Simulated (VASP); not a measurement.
Method: LDA (Ceperley-Alder, Perdew-Zunger), VASP's LDA PAW potentials (set 64) (plane waves; VASP).

VASP input:

**POSCAR**
```
KI
1
    0.0000000000     2.8667461047     2.8667461047
    2.8667461047     0.0000000000     2.8667461047
    2.8667461047     2.8667461047     0.0000000000
K I
1 1
Direct
  0.0000000000   0.0000000000   0.0000000000
  0.5000000000   0.5000000000   0.5000000000
```

INCAR:
```
ALGO=Normal
EDIFF=1E-6
EDIFFG=-0.02
ENCUT=500
IBRION=2
ISIF=3
ISMEAR=0
LASPH=.True.
LCHARG=.False.
LMAXMIX=4
LREAL=.False.
LWAVE=.False.
NELM=100
NSW=40
PREC=Accurate
PSTRESS=450
SIGMA=0.05
SYSTEM=KI
```

### KPOINTS
```
Automatic
0
Gamma
  8 8 8
```

POTCAR, in this order: K_sv I (LDA.64 set). Program: vasp_std.

Energy and stress use the plane-wave basis of the starting cell. Unless said otherwise, spin-orbit coupling is left out, though it shifts the bands of the heavy elements here.

### Question
What does the run give for the energy per atom (σ→0), volume per atom, band gap (on the k-mesh)?

### Answer

```
Property                          Result
------------------------  --------------
energy per atom (σ→0)     -1.638 eV/atom
band gap (on the k-mesh)         1.88 eV
volume per atom            21.28 Å³/atom
```

File OSZICAR:
```
...
   4 F= 0.86811072E+01 E0= 0.86811072E+01  d E =-.227146E+00
       N       E                     dE             d eps       ncg     rms          rms(c)
DAV:   1    -0.327570469592E+01    0.23902E-01   -0.80783E-03   804   0.113E+00    0.110E-01
DAV:   2    -0.327548803210E+01    0.21666E-03   -0.66058E-04   896   0.297E-01    0.756E-02
DAV:   3    -0.327540728444E+01    0.80748E-04   -0.28388E-04  1228   0.172E-01    0.573E-02
DAV:   4    -0.327541082593E+01   -0.35415E-05   -0.11124E-05   884   0.471E-02    0.194E-02
DAV:   5    -0.327541033417E+01    0.49176E-06   -0.92462E-06  1124   0.224E-02
   5 F= 0.86810766E+01 E0= 0.86810766E+01  d E =-.227176E+00
```

The compound is KI in the rock salt structure. This run relaxes it under an external pressure of 45 GPa, where real KI has long left this structure for the CsCl type, so the cell is hypothetical. F and E0 in OSZICAR include the pressure-volume term; the energy in the table doesn't. Symmetry was kept, so distortions that lower it aren't found.
